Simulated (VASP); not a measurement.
# ZnCr (P4/mmm) in VASP: relaxation of cell and atoms with PBE

Aim: the relaxation of cell and atoms of ZnCr with PBE.

All numbers are computed with VASP 6.6.1; they aren't measurements. Logs are shortened: lines on timing, memory, paths and dates and some standing lists are left out, and cuts for length are marked.

### Step 1. The crystal as given

The structure is tetragonal, space group P4/mmm (No. 123). The conventional cell has a = 2.741 Å, b = 2.741 Å, c = 3.732 Å, α = 90.00°, β = 90.00°, γ = 90.00°. Zn (site symmetry 4/mmm) has 8 Cr at 2.69 Å and 4 Zn at 2.74 Å as nearest neighbours. Cr (site symmetry 4/mmm) has 8 Zn at 2.69 Å and 4 Cr at 2.74 Å as nearest neighbours.

The cell was built by a generator and needn't be a form met in nature.

### Step 2. Relaxation of cell and atoms, PBE, collinear spin, ferromagnetic start

INCAR reads:

```
PREC = Accurate ; ENCUT = 600
EDIFF = 1E-6 ; ISMEAR = 1
SIGMA = 0.2 ; LREAL = False
LASPH = True ; NELM = 150
ALGO = Normal ; ISIF = 3
LWAVE = False ; LCHARG = False
ISPIN = 2 ; MAGMOM = 0 3
LORBIT = 11 ; LMAXMIX = 4
GGA = PE ; IBRION = 2
NSW = 40 ; EDIFFG = -0.01
```

KPOINTS reads:

```
Automatic mesh
0
Gamma
  10 10 7
```

POSCAR reads:

```
ZnCr
1.0
    2.7412090700      0.0000000000      0.0000000000
    0.0000000000      2.7412090700      0.0000000000
    0.0000000000      0.0000000000      3.7323867400
Zn Cr
1 1
Direct
    0.5000000000      0.5000000000      0.5000000000
    0.0000000000      0.0000000000      0.0000000000
```

Potentials or basis: VASP PAW PBE potentials, release 64 (Zn, Cr_pv).

Launch:

```bash
cat potpaw_PBE.64/Zn/POTCAR potpaw_PBE.64/Cr_pv/POTCAR > POTCAR
mpirun -np 1 vasp_std > vasp.out
```

OUTCAR:

```text
PREC = Accurate
   ENCUT = 600
   EDIFF = 1E-6
   ISMEAR = 1
   LREAL = False
   LASPH = True
   NELM = 150
   ISIF = 3
   ISPIN = 2
   LORBIT = 11
   GGA = PE
   IBRION = 2
   NSW = 40
   EDIFFG = -0.01

 ion  position               nearest neighbor table
   1  0.500  0.500  0.500-   2 2.69   2 2.69   2 2.69   2 2.69   2 2.69   2 2.69   2 2.69   2 2.69

   2  0.000  0.000  0.000-   1 2.69   1 2.69   1 2.69   1 2.69   1 2.69   1 2.69   1 2.69   1 2.69

  LATTYP: Found a simple tetragonal cell.
 ALAT       =     2.7412090700
 C/A-ratio  =     1.3615841203

  Lattice vectors:

 A1 = (   2.7412090700,   0.0000000000,   0.0000000000)
 A2 = (   0.0000000000,   2.7412090700,   0.0000000000)
 A3 = (   0.0000000000,   0.0000000000,   3.7323867400)

Analysis of symmetry for initial positions (statically):
=====================================================================
 Subroutine PRICEL returns:
 Original cell was already a primitive cell.

 Routine SETGRP: Setting up the symmetry group for a
 simple tetragonal supercell.

 Subroutine GETGRP returns: Found 16 space group operations
 (whereof 16 operations were pure point group operations)
 out of a pool of 16 trial point group operations.

The static configuration has the point symmetry D_4h.

Analysis of symmetry for dynamics (positions and initial velocities):
=====================================================================
 Subroutine PRICEL returns:
 Original cell was already a primitive cell.

 Routine SETGRP: Setting up the symmetry group for a
 simple tetragonal supercell.

 Subroutine GETGRP returns: Found 16 space group operations
 (whereof 16 operations were pure point group operations)
 out of a pool of 16 trial point group operations.

The dynamic configuration has the point symmetry D_4h.

Analysis of structural, dynamic, and magnetic symmetry:
=====================================================================
 Subroutine PRICEL returns:
 Original cell was already a primitive cell.

 Routine SETGRP: Setting up the symmetry group for a
 simple tetragonal supercell.

 Subroutine GETGRP returns: Found 16 space group operations
 (whereof 16 operations were pure point group operations)
 out of a pool of 16 trial point group operations.

The overall configuration has the point symmetry D_4h.

 Subroutine INISYM returns: Found 16 space group operations
 (whereof 16 operations are pure point group operations),
 and found     1 'primitive' translations

----------------------------------------------------------------------------------------

                                     Primitive cell

  volume of cell :      28.0460

  direct lattice vectors                    reciprocal lattice vectors
     2.741209070  0.000000000  0.000000000     0.364802529  0.000000000  0.000000000
     0.000000000  2.741209070  0.000000000     0.000000000  0.364802529  0.000000000
     0.000000000  0.000000000  3.732386740     0.000000000  0.000000000  0.267925076

  length of vectors
     2.741209070  2.741209070  3.732386740     0.364802529  0.364802529  0.267925076

  position of ions in fractional coordinates (direct lattice)
     0.500000000  0.500000000  0.500000000
     0.000000000  0.000000000  0.000000000

  ion indices of the primitive-cell ions
   primitive index   ion index
                 1           1
                 2           2

----------------------------------------------------------------------------------------

 KPOINTS: Automatic mesh

Automatic generation of k-mesh.
 Grid dimensions read from file:
 generate k-points for:   10   10    7

 Generating k-lattice:

  Cartesian coordinates                     Fractional coordinates (reciprocal lattice)
     0.036480253  0.000000000  0.000000000     0.100000000  0.000000000  0.000000000
     0.000000000  0.036480253  0.000000000     0.000000000  0.100000000  0.000000000
     0.000000000  0.000000000  0.038275011     0.000000000  0.000000000  0.142857143

  Length of vectors
     0.036480253  0.036480253  0.038275011

  Shift w.r.t. Gamma in fractional coordinates (k-lattice)
     0.000000000  0.000000000  0.000000000

 Subroutine IBZKPT returns following result:
 ===========================================

 Found     84 irreducible k-points:

 Following reciprocal coordinates:
            Coordinates               Weight
  0.000000  0.000000  0.000000      1.000000
  0.100000  0.000000  0.000000      4.000000
  0.200000  0.000000  0.000000      4.000000
  0.300000  0.000000  0.000000      4.000000
  0.400000  0.000000  0.000000      4.000000
  0.500000  0.000000  0.000000      2.000000
[... 16 lines left out ...]
  0.100000  0.000000  0.142857      8.000000
  0.200000  0.000000  0.142857      8.000000
 [... further k-points ...]
   k-points           NKPTS =     84   k-points in BZ     NKDIM =     84   number of bands    NBANDS=     18
   number of dos      NEDOS =    301   number of ions     NIONS =      2
   total plane-waves  NPLWV =  17280
   dimension x,y,z NGX =    24 NGY =   24 NGZ =   30
   dimension x,y,z NGXF=    48 NGYF=   48 NGZF=   60
   ions per type =               1   1
   NGX,Y,Z   is equivalent  to a cutoff of  14.56, 14.56, 13.36 a.u.
   NGXF,Y,Z  is equivalent  to a cutoff of  29.11, 29.11, 26.72 a.u.
 SYSTEM =  unknown system
   PREC   = accura    normal or accurate (medium, high low for compatibility)
   ISTART =      0    job   : 0-new  1-cont  2-samecut
   ICHARG =      2    charge: 1-file 2-atom 10-const
   ISPIN  =      2    spin polarized calculation?
   LNONCOLLINEAR =      F non collinear calculations
   LSORBIT =      F    spin-orbit coupling
   LASPH  =      T    aspherical Exc in radial PAW
   ENCUT  =  600.0 eV  44.10 Ry    6.64 a.u.   5.47  5.47  7.45*2*pi/ulx,y,z
   NELM   =    150;   NELMIN=  2; NELMDL= -5     # of ELM steps
   EDIFF  = 0.1E-05   stopping-criterion for ELM
   LREAL  =      F    real-space projection
   EDIFFG = -.1E-01   stopping-criterion for IOM
   NSW    =     40    number of steps for IOM
   IBRION =      2    ionic relax: 0-MD 1-quasi-New 2-CG
   NFREE  =      1    steps in history (QN), initial steepest desc. (CG)
   ISIF   =      3    stress and relaxation
   ISYM   =      2    0-nonsym 1-usesym 2-fastsym
   POTIM  = 0.5000    time-step for ionic-motion
   TEBEG  =    0.0;   TEEND  =   0.0 temperature during run
   PSTRESS=    0.0 pullay stress
   NELECT =      24.0000    total number of electrons
   NUPDOWN=      -1.0000    fix difference up-down
   EMIN   =  10.00;   EMAX   =-10.00  energy-range for DOS
   EFERMI =   0.00;   METHOD = LEGACY
   ISMEAR =     1;   SIGMA  =   0.20  broadening in eV -4-tet -1-fermi 0-gaus
   EFERMI_NEDOS =   21; number of points for ismear=-14 and -15
   IALGO  =     38    algorithm
   IMIX   =      4    mixing-type and parameters
     AMIX     =   0.40;   BMIX     =  1.00
     AMIX_MAG =   1.60;   BMIX_MAG =  1.00
  volume/ion in A,a.u.               =      14.02        94.63
  Fermi-wavevector in a.u.,A,eV,Ry     =   1.554253  2.937111 32.867608  2.415701
  Thomas-Fermi vector in A             =   2.658365
   LORBIT       =     11    0 simple, 1 ext, 2 COOP (PROOUT), +10 PAW based schemes
   GGA     = PE    functional components
   LHFCALC =     F    Hartree Fock is set to
   AEXX    =    0.0000 exact exchange contribution
   IVDW    =     0    specifies the selected vdW correction
   LEPSILON=     F    determine dielectric tensor
   LRPA    =     F    only Hartree local field effects (RPA)
 conjugate gradient relaxation of ions
 spin polarized calculation
 Methfessel and Paxton  Order N= 1 SIGMA  =   0.20
  energy-cutoff  :      600.00
  volume of cell :       28.05
 maximum number of plane-waves:       959
 NGX is ok and might be reduce to    24
   NGX = 11   NGY = 11   NGZ = 15

--------------------------------------- Ionic step        1  -------------------------------------------

 number of electron      23.9999994 magnetization       1.3002972

 Free energy of the ion-electron system (eV)
  ---------------------------------------------------
  ext. energy  EPLUGINS =         0.00000000
  ---------------------------------------------------
  free energy    TOTEN  =        -9.82491852 eV

  energy without entropy =       -9.82383803  energy(sigma->0) =       -9.82455836

------------------------ aborting loop because EDIFF is reached ----------------------------------------

  FORCE on cell =-STRESS in cart. coord.  units (eV):
  Direction    XX          YY          ZZ          XY          YZ          ZX
  --------------------------------------------------------------------------------------
  -------------------------------------------------------------------------------------
  Total       -2.0383270     -2.0383270     -0.5885616      0.0000000      0.0000000     -0.0000000
  in kB     -116.4430262   -116.4430262    -33.6226218      0.0000000      0.0000000     -0.0000000
  external PRESSURE =     -88.8362247 kB  Pullay stress =       0.0000000 kB
[... 89 lines left out ...]
  FREE ENERGIE OF THE ION-ELECTRON SYSTEM (eV)
  ---------------------------------------------------
  free  energy   TOTEN  =        -9.9744979556 eV

  energy  without entropy=       -9.9765356303  energy(sigma->0) =       -9.97517718

[... ionic steps 4 to 11 ...]

--------------------------------------- Ionic step       12  -------------------------------------------

 number of electron      23.9999996 magnetization       0.0000001

 number of electron      23.9999996 magnetization      -0.0000001
[... 69 lines left out ...]
--------------------------------------- Ionic step       14  -------------------------------------------

 number of electron      23.9999995 magnetization      -0.0000000

 Free energy of the ion-electron system (eV)
  ---------------------------------------------------
  ext. energy  EPLUGINS =         0.00000000
  ---------------------------------------------------
  free energy    TOTEN  =       -10.16007452 eV

  energy without entropy =      -10.15966196  energy(sigma->0) =      -10.15993700

 E-fermi :   7.0406     XC(G=0): -12.8361

 val. band max:        7.0374051655   @ k =   0.3000   0.3000   0.4286
 cond. band min:       7.0644831297   @ k =   0.3000   0.3000   0.2857
 fundamental gap:      0.0270779641
 Fermi energy:         7.0405786053

 spin component 1

 k-point     1 :       0.0000    0.0000    0.0000
  band No.  band energies     occupation
      1     -36.1365      1.00000
      2     -35.8633      1.00000
      3     -35.8633      1.00000
      4      -3.0678      1.00000
      5      -1.3864      1.00000
      6      -1.0393      1.00000
[... 493 lines left out ...]
     17      14.3240      0.00000
     18      15.1472      0.00000

 [... further k-points ...]

 spin component 2

 k-point     1 :       0.0000    0.0000    0.0000
  band No.  band energies     occupation
      1     -36.1365      1.00000
      2     -35.8633      1.00000
      3     -35.8633      1.00000
      4      -3.0678      1.00000
      5      -1.3864      1.00000
      6      -1.0393      1.00000
[... 524 lines left out ...]
  FREE ENERGIE OF THE ION-ELECTRON SYSTEM (eV)
  ---------------------------------------------------
  free  energy   TOTEN  =       -10.1600745228 eV

  energy  without entropy=      -10.1596619580  energy(sigma->0) =      -10.15993700

 reached required accuracy - stopping structural energy minimisation

 total charge

# of ion       s       p       d       tot
------------------------------------------
    1        0.626   0.639   9.727  10.992
    2        0.351   6.288   4.211  10.849
--------------------------------------------------
tot          0.977   6.927  13.938  21.842

 magnetization (x)

# of ion       s       p       d       tot
------------------------------------------
    1        0.000   0.000  -0.000   0.000
    2       -0.000  -0.000  -0.000  -0.000
--------------------------------------------------
tot         -0.000   0.000  -0.000  -0.000
```

It took 4.5 min on 1 thread of Intel Xeon 6975P-C (Granite Rapids), shared host; peak memory 0.23 GiB.

What came out:

```
Free energy                                           : -10.1601 eV
Relaxed volume                                        : 12.65 Å³/atom
Relaxed cell                                          : a = 2.477 Å, b = 2.477 Å, c = 4.125 Å, α = 90.00°, β = 90.00°, γ = 90.00°
Space group after relaxing (to 0.05 Å)                : P4/mmm (No. 123)
Energy gained by relaxing                             : 167.6 meV/atom
Ionic steps                                           : 14
Pressure after relaxing                               : 0.1 GPa
Band gap on the k mesh                                : none (metal or under the smearing width)
Net moment                                            : 0.00 μB per cell
Valence electrons inside the program's atomic spheres : Zn 10.99; Cr 10.85
```

Stress tensor (GPa, compression positive):
```
0.12 0.00 0.00
0.00 0.12 0.00
0.00 0.00 0.01
```

Step by step:
| step | energy change (eV) | largest force (eV/Å) | pressure (GPa) | volume (Å³) |
| --- | --- | --- | --- | --- |
| 1 | 0.0000 | 0.0000 | -8.88 | 28.05 |
| 2 | -0.1494 | 0.0000 | 3.10 | 25.00 |
| 3 | -0.1496 | 0.0000 | 3.45 | 24.94 |
| 4 | -0.2467 | 0.0000 | 9.06 | 24.12 |
| 5 | -0.2554 | 0.0000 | 13.62 | 23.59 |
| 6 | -0.3147 | 0.0000 | 6.85 | 24.38 |
| 7 | -0.3181 | 0.0000 | 4.69 | 24.67 |
| 8 | -0.3182 | 0.0000 | 5.05 | 24.64 |
| 9 | -0.3320 | 0.0000 | 2.17 | 25.00 |
| 10 | -0.3351 | 0.0000 | 0.03 | 25.31 |
| 11 | -0.3351 | 0.0000 | 0.10 | 25.30 |
| 12 | -0.3351 | 0.0000 | 0.19 | 25.28 |
| 13 | -0.3352 | 0.0000 | 0.14 | 25.29 |
| 14 | -0.3352 | 0.0000 | 0.08 | 25.30 |

Final structure:
```
CELL_PARAMETERS angstrom
2.47669 0.00000 0.00000
0.00000 2.47669 0.00000
0.00000 0.00000 4.12498
ATOMIC_POSITIONS crystal
Zn 0.50000 0.50000 0.50000
Cr 0.00000 0.00000 0.00000
```

Caveat: the starting moments collapsed, and a magnetic state may lie lower.
